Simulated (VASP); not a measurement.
These are LDA (Ceperley-Alder, Perdew-Zunger), VASP's LDA PAW potentials (set 64) (plane waves; VASP 6.6.1) values and carry that method's errors.

The input files of a VASP run:

INCAR:
```
# general
SYSTEM              = HgTe
PREC                = Accurate
ENCUT               = 500
LREAL               = .FALSE.
LASPH               = .TRUE.

# electronic loop
EDIFF               = 1E-6
NELM                = 100
ALGO                = Normal
LMAXMIX             = 6

# smearing
ISMEAR              = 1
SIGMA               = 0.1

# ions
IBRION              = 2
NSW                 = 30
ISIF                = 3
EDIFFG              = -0.01

# output
LWAVE               = .FALSE.
LCHARG              = .FALSE.

# other
LATTICE_CONSTRAINTS = .FALSE. .FALSE. .TRUE.
```

### KPOINTS
```
Automatic mesh
0
Gamma
7 7 5
0 0 0
```

POSCAR:
```
HgTe
1
    4.4736998489     0.0000000000     0.0000000000
    0.0000000000     4.4736998489     0.0000000000
    0.0000000000     0.0000000000     6.5343772587
Hg Te
2 2
Direct
  0.0000000000   0.0000000000   0.0000000000
  0.5000000000   0.5000000000   0.5000000000
  0.5000000000   0.0000000000   0.2500000000
  0.0000000000   0.5000000000   0.7500000000
```

POTCAR, in this order: Hg Te (LDA.64 set). Program: vasp_std.

The resulting files:

### OUTCAR
```
 ion  position               nearest neighbor table
   1  0.000  0.000  0.000-   3 2.77   4 2.77   4 2.77   3 2.77
   2  0.500  0.500  0.500-   3 2.77   4 2.77   3 2.77   4 2.77
   3  0.500  0.000  0.250-   1 2.77   2 2.77   2 2.77   1 2.77
   4  0.000  0.500  0.750-   1 2.77   2 2.77   1 2.77   2 2.77
  LATTYP: Found a simple tetragonal cell.
 ALAT       =     4.4736998489
 C/A-ratio  =     1.4606203991
 Subroutine PRICEL returns following result:
  LATTYP: Found a body centered tetragonal cell.
 ALAT       =     4.4736998489
 C/A-ratio  =     1.4606203991
 Subroutine GETGRP returns: Found  8 space group operations
The static configuration has the point symmetry D_2d.
The dynamic configuration has the point symmetry D_2d.
 Subroutine INISYM returns: Found  8 space group operations
 Subroutine IBZKPT returns following result:
 Found     30 irreducible k-points:

 Following reciprocal coordinates:
            Coordinates               Weight
  0.000000  0.000000  0.000000      1.000000
  0.142857  0.000000  0.000000      4.000000
  0.285714  0.000000  0.000000      4.000000
  0.428571  0.000000  0.000000      4.000000
...
```

File OSZICAR:
```
       N       E                     dE             d eps       ncg     rms          rms(c)
DAV:   1     0.238970326761E+03    0.23897E+03   -0.15830E+04  1320   0.139E+03
DAV:   2     0.219835908943E+01   -0.23677E+03   -0.23003E+03  1476   0.321E+02
DAV:   3    -0.103606835318E+02   -0.12559E+02   -0.12513E+02  1572   0.731E+01
DAV:   4    -0.105257091735E+02   -0.16503E+00   -0.16497E+00  1650   0.796E+00
DAV:   5    -0.105272267155E+02   -0.15175E-02   -0.15175E-02  1602   0.793E-01    0.120E+01
DAV:   6    -0.100855590214E+02    0.44167E+00   -0.11868E+00  1416   0.130E+01    0.903E+00
DAV:   7    -0.100646853508E+02    0.20874E-01   -0.41099E-01  1344   0.398E+00    0.270E+00
DAV:   8    -0.100561216191E+02    0.85637E-02   -0.58961E-02  1422   0.266E+00    0.101E+00
DAV:   9    -0.100560557295E+02    0.65890E-04   -0.47338E-03  1470   0.685E-01    0.313E-01
DAV:  10    -0.100558952954E+02    0.16043E-03   -0.64103E-04  1502   0.247E-01    0.539E-02
DAV:  11    -0.100558955174E+02   -0.22200E-06   -0.21864E-04  1368   0.129E-01    0.508E-02
DAV:  12    -0.100558930272E+02    0.24902E-05   -0.11843E-05  1492   0.321E-02    0.402E-02
DAV:  13    -0.100558913362E+02    0.16910E-05   -0.72342E-06  1380   0.162E-02    0.176E-02
DAV:  14    -0.100558911788E+02    0.15747E-06   -0.16472E-06   702   0.126E-02
   1 F= -.10055891E+02 E0= -.10055851E+02  d E =-.100559E+02
       N       E                     dE             d eps       ncg     rms          rms(c)
DAV:   1    -0.100847026086E+02   -0.28811E-01   -0.83650E-01  1380   0.820E+00    0.120E+00
DAV:   2    -0.100631412809E+02    0.21561E-01   -0.58202E-02  1434   0.294E+00    0.442E-01
DAV:   3    -0.100603715625E+02    0.27697E-02   -0.68806E-03  1428   0.652E-01    0.406E-01
DAV:   4    -0.100596211883E+02    0.75037E-03   -0.10922E-03  1440   0.274E-01    0.700E-02
DAV:   5    -0.100594954841E+02    0.12570E-03   -0.47711E-04  1476   0.231E-01    0.559E-02
DAV:   6    -0.100594990162E+02   -0.35322E-05   -0.45972E-05  1410   0.701E-02    0.356E-02
DAV:   7    -0.100594964821E+02    0.25342E-05   -0.25904E-05  1458   0.590E-02    0.700E-03
DAV:   8    -0.100594962880E+02    0.19411E-06   -0.39757E-06  1174   0.220E-02
   2 F= -.10059496E+02 E0= -.10059448E+02  d E =-.360511E-02
       N       E                     dE             d eps       ncg     rms          rms(c)
DAV:   1    -0.100672059315E+02   -0.77094E-02   -0.23927E-01  1380   0.438E+00    0.637E-01
DAV:   2    -0.100610374289E+02    0.61685E-02   -0.16650E-02  1434   0.157E+00    0.231E-01
DAV:   3    -0.100602439198E+02    0.79351E-03   -0.20013E-03  1428   0.351E-01    0.213E-01
DAV:   4    -0.100600348705E+02    0.20905E-03   -0.31460E-04  1446   0.149E-01    0.364E-02
DAV:   5    -0.100599990859E+02    0.35785E-04   -0.13882E-04  1470   0.125E-01    0.296E-02
DAV:   6    -0.100600000431E+02   -0.95716E-06   -0.13062E-05  1398   0.373E-02    0.189E-02
DAV:   7    -0.100599994477E+02    0.59538E-06   -0.76534E-06  1338   0.320E-02
   3 F= -.10059999E+02 E0= -.10059946E+02  d E =-.410827E-02
```

OUTCAR:
```
------------------------ aborting loop because EDIFF is reached ----------------------------------------
  FORCE on cell =-STRESS in cart. coord.  units (eV):
  Direction    XX          YY          ZZ          XY          YZ          ZX
  --------------------------------------------------------------------------------------
  Total        0.6782154      0.6782154     -0.0181589      0.0000000      0.0000000      0.0000000
  in kB        8.2076288      8.2076288     -0.2197548      0.0000000      0.0000000      0.0000000
  external PRESSURE =       5.3985009 kB  Pullay stress =       0.0000000 kB
  volume of cell :      132.39
      direct lattice vectors                 reciprocal lattice vectors
     4.473699849  0.000000000  0.000000000     0.223528630  0.000000000  0.000000000
     0.000000000  4.473699849  0.000000000     0.000000000  0.223528630  0.000000000
     0.000000000  0.000000000  6.614954462     0.000000000  0.000000000  0.151172620
 POSITION                                       TOTAL-FORCE (eV/Angst)
 -----------------------------------------------------------------------------------
      0.00000      0.00000      0.00000        -0.000000      0.000000      0.000000
      2.23685      2.23685      3.30748         0.000000      0.000000     -0.000000
      2.23685      0.00000      1.65374         0.000000     -0.000000      0.000000
      0.00000      2.23685      4.96122         0.000000     -0.000000      0.000000
 -----------------------------------------------------------------------------------
    total drift:                                0.000000      0.000000      0.000000
  FREE ENERGIE OF THE ION-ELECTRON SYSTEM (eV)
  ---------------------------------------------------
  free  energy   TOTEN  =       -10.0599994477 eV

  energy  without entropy=      -10.0598390947  energy(sigma->0) =      -10.05994600

 reached required accuracy - stopping structural energy minimisation
```
(Selected blocks of OUTCAR.)

### CONTCAR
```
HgTe
   1.00000000000000
     4.4736998488999999    0.0000000000000000    0.0000000000000000
     0.0000000000000000    4.4736998488999999    0.0000000000000000
     0.0000000000000000    0.0000000000000000    6.6149544616562546
  Hg              Te
     2     2
Direct
     0.0000000000000000    0.0000000000000000    0.0000000000000000
     0.5000000000000000    0.5000000000000000    0.5000000000000000
     0.5000000000000000    0.0000000000000000    0.2500000000000000
     0.0000000000000000    0.5000000000000000    0.7500000000000000
```

OUTCAR:
```
 val. band max:        3.1703067602   @ k =   0.0000   0.0000   0.0000

 cond. band min:       3.7480299015   @ k =   0.4286   0.0000   0.4000


 Fermi energy:         3.1740583361

 k-point     1 :       0.0000    0.0000    0.0000
  band No.  band energies     occupation
      1      -9.0642      2.00000
      2      -8.2703      2.00000
      3      -4.3786      2.00000
      4      -4.3668      2.00000
      5      -4.3668      2.00000
      6      -4.1946      2.00000
      7      -4.0140      2.00000
      8      -4.0140      2.00000
      9      -3.8342      2.00000
     10      -3.7984      2.00000
     11      -3.7454      2.00000
     12      -3.4067      2.00000
     13      -2.6120      2.00000
     14       0.8673      2.00000
     15       0.8673      2.00000
     16       2.2897      2.00000
     17       2.9941      2.02886
     18       3.1703      1.06345
     19       3.1703      1.06345
     20       5.1472     -0.00000
     21       5.5285      0.00000
     22       7.2487      0.00000

 k-point     2 :       0.1429    0.0000    0.0000
  band No.  band energies     occupation
      1      -8.9921      2.00000
      2      -8.2704      2.00000
      3      -4.3628      2.00000
      4      -4.3500      2.00000
      5      -4.3390      2.00000
      6      -4.1825      2.00000
      7      -4.0335      2.00000
      8      -3.9910      2.00000
      9      -3.8290      2.00000
     10      -3.8069      2.00000
     11      -3.7609      2.00000
     12      -3.3351      2.00000
     13      -2.6271      2.00000
     14       0.4550      2.00000
     15       1.0053      2.00000
     16       1.3427      2.00000
     17       2.6470      2.00000
     18       3.0976      1.96093
     19       3.8128     -0.00000
     20       5.3304      0.00000
     21       6.1945      0.00000
     22       6.9196      0.00000

 k-point     3 :       0.2857    0.0000    0.0000
  band No.  band energies     occupation
      1      -8.8026      2.00000
...
```

Unless said otherwise, spin-orbit coupling is left out, though it shifts the bands of the heavy elements here.

The compound is HgTe in the zinc blende structure. This cell is bulk HgTe strained like an epitaxial film, without surfaces: the in-plane strain is held at -2 % and -2 %, and the c axis is relaxed. The printed band maximum and minimum are only the mesh levels next to the Fermi energy and don't give a gap: bands 18 and 19 meet at Γ, both partly filled, so the strained crystal is gapless here. The four-atom cell is twice the primitive one, so the levels listed at Γ include some folded in from the zone boundary. Symmetry was kept, so distortions that lower it aren't found.
